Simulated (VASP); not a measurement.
A run of VASP 6.6.1 is set up as follows.

Contents of INCAR:

```
PREC     = Accurate       # precision mode
ENCUT    = 520            # plane-wave cutoff, eV
EDIFF    = 1E-6           # SCF threshold, eV
ISMEAR   = 0              # smearing method
SIGMA    = 0.05           # smearing width, eV
LREAL    = False          # projectors in reciprocal space
LASPH    = True           # aspherical terms in the spheres
NELM     = 120            # most SCF steps
ALGO     = Normal         # electronic algorithm
ISIF     = 2              # what is computed and relaxed
LWAVE    = False          # write WAVECAR
LCHARG   = False          # write CHGCAR
ISPIN    = 2              # spin polarisation
MAGMOM   = 4 0            # initial moments
LORBIT   = 11             # projections on sites
LMAXMIX  = 6              # l up to which the mixer works
LDAU     = True           # DFT+U
LDAUTYPE = 2            
LDAUL    = 3 -1           # shell
LDAUU    = 4 0            # U, eV
LDAUJ    = 0 0          
LDAUPRINT= 1            
METAGGA  = R2SCAN         # meta-GGA
LMIXTAU  = True         
NBANDS   = 24             # bands
```

Contents of KPOINTS:

```
Automatic mesh
0
Gamma
  7 7 6
```

File POSCAR:

```
HoO
1.0
    3.0640300800      0.0000000000      0.0000000000
   -1.5320150400      2.6535278900      0.0000000000
    0.0000000000      0.0000000000      2.9903415500
Ho O
1 1
Direct
    0.0000000000      0.0000000000      0.0000000000
    0.6666666667      0.3333333333      0.5000000000
```

Potentials or basis: VASP PAW PBE potentials, release 64 (Ho, O).

Command:

```bash
$ cat potpaw_PBE.64/Ho/POTCAR potpaw_PBE.64/O/POTCAR > POTCAR
$ mpirun -np 1 vasp_std > vasp.out
```

(1) Estimate the pressure.

(2) Estimate the band gap on the k mesh.

(3) Estimate the site moments.

Results:

(1) 33.2 GPa.

(2) none (metal or under the smearing width).

(3) Ho +4.36; O +0.00 μB.

Caveat: the magnetic or orbital state may not be the lowest; the pressure on the cell as given is tens of GPa; the PAW data sets were made with another functional, which shifts forces and pressure a little; spin-orbit coupling is left out, which moves the levels of the heavy elements.

Cost: the r2SCAN+U single point behind this (2 atoms in its input) took 93 s on one MPI rank of Intel Xeon 6975P-C (Granite Rapids). The host was shared, so the time is rough.
